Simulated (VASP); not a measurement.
VASP input:

**POSCAR**
```
PbTe
1
    0.0000000000     3.2946000000     3.2946000000
    3.2946000000     0.0000000000     3.2946000000
    3.2946000000     3.2946000000     0.0000000000
Te Pb
1 1
Direct
  0.4893765556   0.5106234444   0.5257997936
  0.0000000000   0.0000000000   0.0000000000
```

INCAR:
```
SYSTEM = PbTe
PREC = Accurate
ENCUT = 400
EDIFF = 1E-6
NELM = 100
ALGO = Normal
LREAL = .FALSE.
LASPH = .TRUE.
ISMEAR = 0
SIGMA = 0.05
GGA = PE
LMAXMIX = 4
LWAVE = .FALSE.
LCHARG = .FALSE.
ISIF = 2
IBRION = 2
NSW = 2
EDIFFG = -0.01
```

File KPOINTS:
```
Automatic mesh
0
Gamma
5 5 5
0 0 0
```

POTCAR, in this order: Te Pb_d (PBE.64 set). Program: vasp_std.

Q: One choice in this input is risky. Which, and does it do harm here?

A: The risk: NSW is too small for the relaxation to finish. Here it does no harm: the run (PBE GGA, plane waves, VASP's PBE PAW potentials (set 64)) converges to the same energy and pressure as with the safe setting.
### OSZICAR
```
       N       E                     dE             d eps       ncg     rms          rms(c)
DAV:   1     0.137185873430E+03    0.13719E+03   -0.79701E+03  1108   0.110E+03
DAV:   2     0.212132027503E+01   -0.13506E+03   -0.13238E+03  1194   0.305E+02
DAV:   3    -0.743239000443E+01   -0.95537E+01   -0.94567E+01  1428   0.899E+01
DAV:   4    -0.766194017563E+01   -0.22955E+00   -0.22950E+00  1360   0.179E+01
DAV:   5    -0.766889481145E+01   -0.69546E-02   -0.69545E-02  1390   0.249E+00    0.304E+00
DAV:   6    -0.752542306725E+01    0.14347E+00   -0.35884E-01  1448   0.455E+00    0.188E+00
DAV:   7    -0.752209123650E+01    0.33318E-02   -0.95616E-02  1354   0.169E+00    0.912E-01
DAV:   8    -0.752425735792E+01   -0.21661E-02   -0.10759E-02  1152   0.120E+00    0.136E-01
DAV:   9    -0.752414715678E+01    0.11020E-03   -0.14935E-03  1654   0.417E-01    0.547E-02
DAV:  10    -0.752419851233E+01   -0.51356E-04   -0.15784E-04  1122   0.954E-02    0.235E-02
DAV:  11    -0.752420713470E+01   -0.86224E-05   -0.27958E-05  1292   0.440E-02    0.910E-03
DAV:  12    -0.752420740731E+01   -0.27261E-06   -0.14894E-06  1040   0.146E-02
   1 F= -.75242074E+01 E0= -.75242074E+01  d E =-.752421E+01
```

The compound is PbTe in the rock salt structure. The cell was not relaxed at this level, atoms are displaced from their ideal sites.
